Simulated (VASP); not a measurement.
VASP runs on Zr (space group P6_3/mmc) share one base input (PBE GGA, plane waves, VASP's PBE PAW potentials (set 64)) and change the settings named in each case.

**KPOINTS**
```
kpoints
0
G
16 16 9
0 0 0
```

POSCAR:
```
Zr
1
    3.2058660000     0.0000000000     0.0000000000
   -1.6029330000     2.7763610000     0.0000000000
    0.0000000000     0.0000000000     5.1189460000
Zr
2
Direct
  0.3333330000   0.6666670000   0.2500000000
  0.6666670000   0.3333330000   0.7500000000
```

### INCAR
```
# general
SYSTEM =Zr
PREC   =Accurate
ENCUT  =300
LREAL  =.FALSE.
LASPH  =.TRUE.

# electronic loop
EDIFF  =1E-6
NELM   =100
ALGO   =Normal
LMAXMIX=4

# smearing
ISMEAR =-1
SIGMA  =0.1

# functional
GGA    =PE

# ions
ISIF   =2

# output
LWAVE  =.FALSE.
LCHARG =.FALSE.
```

POTCAR, in this order: Zr_sv (PBE.64 set). Program: vasp_std.

```csv
change,E(σ→0) (eV/atom),pressure (GPa),−TS (eV)
base run,-8.5048,2.00,-0.0683
GGA = PS,(withheld),(withheld),(withheld)
"GGA_COMPAT = .FALSE., LNONCOLLINEAR = .TRUE., LSORBIT = .TRUE., MAGMOM = 0.0 0.0 0.0 0.0 0.0 0.0, program vasp_ncl",-8.5755,1.97,-0.0685
KPOINTS 6×6×3 Γ-centred mesh,-8.4744,2.40,-0.0989
```

Task: Fill in the missing entries.

Result: 
- GGA = PS, E(σ→0) (eV/atom): -9.0708
- GGA = PS, pressure (GPa): -1.83
- GGA = PS, −TS (eV): -0.0691

Energies of different potentials or functionals have different zeros. At this cut-off the stress carries a Pulay error, which pulls relaxed volumes low.

The structure comes from a computed database's Zr entry; how it stands against other phases isn't given here. The cell was not relaxed at this level, and it may have been scaled.
